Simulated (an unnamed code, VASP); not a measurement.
# C in two plane-wave programs, part 2 of 2

Wanted: the spread between two codes on one cell, functional and k mesh. The cell is taken from a series of runs on this material, whose earlier steps may have relaxed, scaled, displaced or heated it; both programs get it as it stands.

VASP 6.6.1 and the unnamed code.

So far. Step 2 (unnamed code: single point, HSE06): The run ends at a pressure of -11.56 GPa, with forces up to 0.0053 eV/Å.

### Step 3. VASP: single point, HSE06 (continued)

Level of this step: HSE06; plane waves and PAW (C) (VASP).

Numbers of over 12 decimals in the logs are rounded to 6 here.

Parts of OUTCAR (step 3):

```text
ion  position               nearest neighbor table
   1  0.000  0.000  0.500-   2 1.54   6 1.55   6 1.55   6 1.55
   2  0.000  0.000  0.750-   1 1.54   3 1.55   3 1.55   3 1.55
   3  0.333  0.667  0.833-   4 1.54   2 1.55   2 1.55   2 1.55
   4  0.333  0.667  0.083-   3 1.54   5 1.55   5 1.55   5 1.55
   5  0.667  0.333  0.167-   6 1.54   4 1.55   4 1.55   4 1.55
   6  0.667  0.333  0.417-   5 1.54   1 1.55   1 1.55   1 1.55

  LATTYP: Found a hexagonal cell.
 ALAT       =     2.5379946600
 C/A-ratio  =     2.4225864631

 Subroutine GETGRP returns: Found 12 space group operations
 (whereof  6 operations were pure point group operations)

The static configuration has the point symmetry C_3v.
 The point group associated with its full space group is D_3d.

 Found     31 irreducible k-points:

   k-points           NKPTS =     31   k-points in BZ     NKDIM =    243   number of bands    NBANDS=     18

   dimension x,y,z NGX =    20 NGY =   20 NGZ =   48
   dimension x,y,z NGXF=    40 NGYF=   40 NGZF=   96

   ENCUT  =  520.0 eV  38.22 Ry    6.18 a.u.   4.72  4.72 11.43*2*pi/ulx,y,z

   NELECT =      24.0000    total number of electrons

 k-points in reciprocal lattice and weights: Automatic mesh
   0.00000000  0.00000000  0.00000000       0.004
   0.11111111  0.00000000  0.00000000       0.025
   0.22222222  0.00000000  0.00000000       0.025
   0.33333333 -0.00000000  0.00000000       0.025
   0.44444444  0.00000000  0.00000000       0.025
   0.11111111  0.11111111  0.00000000       0.025
   0.22222222  0.11111111  0.00000000       0.049
   0.33333333  0.11111111  0.00000000       0.049
   0.44444444  0.11111111  0.00000000       0.025
[...]
-0.22222222 -0.44444444  0.33333333       0.049
   0.33333333  0.33333333  0.33333333       0.016

  exchange ACFDT corr.  =         0.00000000  see jH, gK, PRB 81, 115126

 average (electrostatic) potential at core
       1 -41.7706       2 -41.7706       3 -41.7706       4 -41.7706       5 -41.7706
       6 -41.7706

 E-fermi :   9.5142

 k-point     1 :       0.0000    0.0000    0.0000
  band No.  band energies     occupation
    ...
      8       6.3983      2.00000
      9       6.3983      2.00000
     10       8.9946      2.00000
     11       8.9946      2.00000
     12       9.0130      2.00000
     13      15.8377      0.00000
     14      15.8377      0.00000
     15      16.1577      0.00000
     16      18.7598      0.00000
     17      18.7618      0.00000
    ...

 k-point     2 :       0.1111    0.0000    0.0000
  band No.  band energies     occupation
    ...
      8       5.7096      2.00000
      9       6.5719      2.00000
     10       7.2119      2.00000
     11       8.1881      2.00000
     12       8.6130      2.00000
     13      16.2586      0.00000
     14      16.8647      0.00000
     15      17.1723      0.00000
     16      17.4923      0.00000
     17      18.9232      0.00000
    ...

 k-point     3 :       0.2222    0.0000    0.0000
  band No.  band energies     occupation
    ...
      8       3.8139      2.00000
      9       3.8858      2.00000
     10       5.9121      2.00000
     11       6.7330      2.00000
     12       7.5677      2.00000
     13      16.0154      0.00000
     14      16.8448      0.00000
     15      18.4067      0.00000
     16      18.7831      0.00000
     17      18.9457      0.00000
    ...

  Total       -3.2010511     -3.2010511     -0.4692272      0.0000000      0.0000000      0.0000000
  in kB     -149.5275323   -149.5275323    -21.9185437      0.0000000      0.0000000      0.0000000
  external PRESSURE =    -106.9912028 kB  Pullay stress =       0.0000000 kB

  energy-cutoff  :      520.00
  volume of cell :       34.30
      direct lattice vectors                 reciprocal lattice vectors
     2.537994660  0.000000000  0.000000000     0.394011861  0.227482854  0.000000000
    -1.268997330  2.197967850  0.000000000     0.000000000  0.454965708  0.000000000
     0.000000000  0.000000000  6.148511507     0.000000000  0.000000000  0.162640990

 POSITION                                       TOTAL-FORCE (eV/Angst)
 -----------------------------------------------------------------------------------
      0.00000      0.00000      3.07369        -0.000000     -0.000000      0.000993
      0.00000      0.00000      4.61195         0.000000     -0.000000     -0.000993
     -0.00000      1.46531      5.12319        -0.000000     -0.000000      0.000993
     -0.00000      1.46531      0.51294         0.000000      0.000000     -0.000993
      1.26900      0.73266      1.02418        -0.000000      0.000000      0.000993
      1.26900      0.73266      2.56245         0.000000      0.000000     -0.000993
 -----------------------------------------------------------------------------------
    total drift:                               -0.000000     -0.000002      0.000001

  FREE ENERGIE OF THE ION-ELECTRON SYSTEM (eV)
  ---------------------------------------------------
  free  energy   TOTEN  =       -63.1214869020 eV

  energy  without entropy=      -63.1214869020  energy(sigma->0) =      -63.12148690

 total charge
# of ion       s       p       d       tot
------------------------------------------
    1        0.833   1.733   0.000   2.566
    2        0.833   1.733   0.000   2.566
    3        0.833   1.733   0.000   2.566
    4        0.833   1.733   0.000   2.566
    5        0.833   1.733   0.000   2.566
    6        0.833   1.733   0.000   2.566
--------------------------------------------------
tot          4.995  10.400   0.000  15.396

[... 3 further parts left out ...]
```

The run ends at a pressure of -10.70 GPa, with forces up to 9.9e-4 eV/Å.

### Step 4. Comparison

Known differences besides the potentials themselves: exact exchange at q = 0 is treated differently, which shows on coarse meshes; VASP keeps PBE cores, the unnamed code makes them for the functional; the cutoff is 600 eV in the unnamed code and 520 eV in VASP; VASP takes a coarser grid for exact exchange (PRECFOCK = Fast). Total energies have different zeros and are not compared.

Compared:

| quantity | unnamed code | VASP | difference |
| --- | --- | --- | --- |
| pressure (GPa) | -11.56 | -10.70 | -0.86 |
| gap on the k mesh (eV) | 5.288 | 5.277 | +0.011 |

The largest component of a force difference here is 4 meV/Å. A gap on the mesh is an upper bound, since the band edges may lie between its points.

### Step 5. What came out

```
difference in gap on the k mesh (single point, HSE06) : 0.011 eV
difference in pressure (single point, HSE06)          : -0.86 GPa
```

What this shows: The difference in pressure is -0.86 GPa (single point, HSE06), within the 1 GPa picked in this series as the mark of a large difference. How closely two codes agree says nothing of how well the functional describes the real material.

[Lines on the potential files, build, host, timing and source positions are cut from VASP's logs without a mark.]

[Logs are printed without paths, hosts, clocks, repeated set-up lines and the standing remarks that a program may print on its own settings, such as how far it seeks lower states.]

[Hosts, paths, dates, database ids (printed as entryN), source tags and the programs' standing remarks are cut or masked in the printed files.]

[VASP runs that did not converge can be left out without a line of their own.]
